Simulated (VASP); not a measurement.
All values below come from PBE GGA, VASP's PBE PAW potentials (set 64) (plane waves; VASP 6.6.1).

VASP ran on this input.

INCAR:
```
SYSTEM  =  TiS2
PREC  =  Accurate; ENCUT  =  400; LREAL  =  .FALSE.
LASPH  =  .TRUE.; NELECT  =  24.5
EDIFF  =  1E-6; NELM  =  100; ALGO  =  Normal
LMAXMIX  =  4
ISMEAR  =  0; SIGMA  =  0.05
GGA  =  PE
ISIF  =  2
LWAVE  =  .FALSE.; LCHARG  =  .FALSE.
```

POSCAR:
```
TiS2
1
    1.7050000000    -2.9531470000     0.0000000000
    1.7050000000     2.9531470000     0.0000000000
    0.0000000000     0.0000000000     5.7000000000
Ti S
1 2
Direct
  0.0000000000   0.0000000000   0.0000000000
  0.3333330000   0.6666670000   0.2500000000
  0.6666670000   0.3333330000   0.7500000000
```

### KPOINTS
```
K-points
0
Gamma
 9 9 5
```

POTCAR, in this order: Ti_sv S (PBE.64 set). Program: vasp_std.

The run wrote:

File OUTCAR:
```
 ion  position               nearest neighbor table
   1  0.000  0.000  0.000-   2 2.43   3 2.43   3 2.43   2 2.43   3 2.43   2 2.43
   2  0.333  0.667  0.250-   1 2.43   1 2.43   1 2.43
   3  0.667  0.333  0.750-   1 2.43   1 2.43   1 2.43
  LATTYP: Found a hexagonal cell.
 ALAT       =     3.4100003231
 C/A-ratio  =     1.6715540938
 Subroutine PRICEL returns:
 Original cell was already a primitive cell.
 Subroutine GETGRP returns: Found 12 space group operations
The static configuration has the point symmetry D_3d.
The dynamic configuration has the point symmetry D_3d.
 Subroutine INISYM returns: Found 12 space group operations
 Subroutine IBZKPT returns following result:
 Found     50 irreducible k-points:

 Following reciprocal coordinates:
            Coordinates               Weight
  0.000000  0.000000  0.000000      1.000000
  0.111111 -0.000000  0.000000      6.000000
  0.222222  0.000000  0.000000      6.000000
  0.333333 -0.000000  0.000000      6.000000
  0.444444  0.000000  0.000000      6.000000
  0.111111  0.111111  0.000000      6.000000
  0.222222  0.111111  0.000000     12.000000
...
```

File OSZICAR:
```
       N       E                     dE             d eps       ncg     rms          rms(c)
DAV:   1     0.191239944309E+03    0.19124E+03   -0.10467E+04  1600   0.127E+03
DAV:   2    -0.125055043551E+01   -0.19249E+03   -0.19083E+03  1816   0.351E+02
DAV:   3    -0.196390380004E+02   -0.18388E+02   -0.17767E+02  2488   0.101E+02
DAV:   4    -0.200936027293E+02   -0.45456E+00   -0.45436E+00  2112   0.162E+01
DAV:   5    -0.201133524738E+02   -0.19750E-01   -0.19749E-01  2560   0.287E+00    0.144E+01
DAV:   6    -0.176993290034E+02    0.24140E+01   -0.32966E+01  2304   0.476E+01    0.101E+01
DAV:   7    -0.171485230284E+02    0.55081E+00   -0.13180E+01  2280   0.275E+01    0.547E+00
DAV:   8    -0.170492681114E+02    0.99255E-01   -0.25303E+00  2096   0.130E+01    0.243E+00
DAV:   9    -0.170073118729E+02    0.41956E-01   -0.31508E-01  2112   0.494E+00    0.586E-01
DAV:  10    -0.170066892200E+02    0.62265E-03   -0.23088E-02  2048   0.131E+00    0.298E-01
DAV:  11    -0.170076943327E+02   -0.10051E-02   -0.92907E-03  2224   0.760E-01    0.240E-01
DAV:  12    -0.170068934144E+02    0.80092E-03   -0.36640E-03  2256   0.465E-01    0.630E-02
DAV:  13    -0.170068883685E+02    0.50459E-05   -0.27896E-04  2080   0.128E-01    0.220E-02
DAV:  14    -0.170068869690E+02    0.13994E-05   -0.31352E-05  2384   0.387E-02    0.124E-02
DAV:  15    -0.170068877362E+02   -0.76716E-06   -0.32407E-06  1720   0.156E-02
   1 F= -.17006888E+02 E0= -.17005771E+02  d E =-.223387E-02
```

OUTCAR:
```
------------------------ aborting loop because EDIFF is reached ----------------------------------------
  FORCE on cell =-STRESS in cart. coord.  units (eV):
  Direction    XX          YY          ZZ          XY          YZ          ZX
  --------------------------------------------------------------------------------------
  Total        5.0072222      5.0072235      6.5197968     -0.0000000      0.0000000      0.0000000
  in kB      139.7632998    139.7633352    181.9827995     -0.0000000      0.0000000      0.0000000
  external PRESSURE =     153.8364782 kB  Pullay stress =       0.0000000 kB
  volume of cell :       57.40
      direct lattice vectors                 reciprocal lattice vectors
     1.705000000 -2.953147000  0.000000000     0.293255132 -0.169310908  0.000000000
     1.705000000  2.953147000  0.000000000     0.293255132  0.169310908  0.000000000
     0.000000000  0.000000000  5.700000000     0.000000000  0.000000000  0.175438596
  FREE ENERGIE OF THE ION-ELECTRON SYSTEM (eV)
  ---------------------------------------------------
  free  energy   TOTEN  =       -17.0068877362 eV

  energy  without entropy=      -17.0046538626  energy(sigma->0) =      -17.00577080
```
(Selected blocks of OUTCAR.)

### OUTCAR
```
 val. band max:        6.0965599162   @ k =   0.0000   0.2222   0.2000

 cond. band min:       6.1633378794   @ k =  -0.1111   0.4444   0.2000


 Fermi energy:         6.1613301111

 k-point     1 :       0.0000    0.0000    0.0000
  band No.  band energies     occupation
      1     -51.6793      2.00000
      2     -27.9143      2.00000
      3     -27.9143      2.00000
      4     -27.8881      2.00000
      5      -8.3131      2.00000
      6      -6.6110      2.00000
      7       0.0403      2.00000
      8       2.8188      2.00000
      9       2.8188      2.00000
     10       5.4041      2.00000
     11       5.5398      2.00000
     12       5.5398      2.00000
     13       6.2575      0.00653
     14       6.2575      0.00653
     15       6.6239      0.00000
     16       9.0862      0.00000

 k-point     2 :       0.1111   -0.0000    0.0000
  band No.  band energies     occupation
      1     -51.6780      2.00000
      2     -27.9302      2.00000
      3     -27.9179      2.00000
      4     -27.8850      2.00000
      5      -8.1674      2.00000
      6      -6.5782      2.00000
      7       0.2213      2.00000
      8       2.5325      2.00000
      9       2.8657      2.00000
     10       4.5111      2.00000
     11       5.0257      2.00000
     12       5.3736      2.00000
     13       6.3554      0.00000
     14       6.7118      0.00000
     15       6.8633      0.00000
     16       8.8494      0.00000

 k-point     3 :       0.2222    0.0000    0.0000
  band No.  band energies     occupation
      1     -51.6741      2.00000
      2     -27.9703      2.00000
      3     -27.9270      2.00000
      4     -27.8769      2.00000
      5      -7.7629      2.00000
      6      -6.4975      2.00000
      7       0.7320      2.00000
      8       1.9745      2.00000
      9       2.9298      2.00000
     10       2.9617      2.00000
     11       4.4009      2.00000
     12       4.8621      2.00000
     13       6.1828      0.54294
...
```

The cell is charged, with a uniform compensating background.

The compound is TiS2 in the 1T layered structure. The cell was not relaxed at this level. The run is one of a series of settings (ISMEAR = 0, NELECT = 24.5, SIGMA = 0.05 against the base run), some of them coarse on purpose.
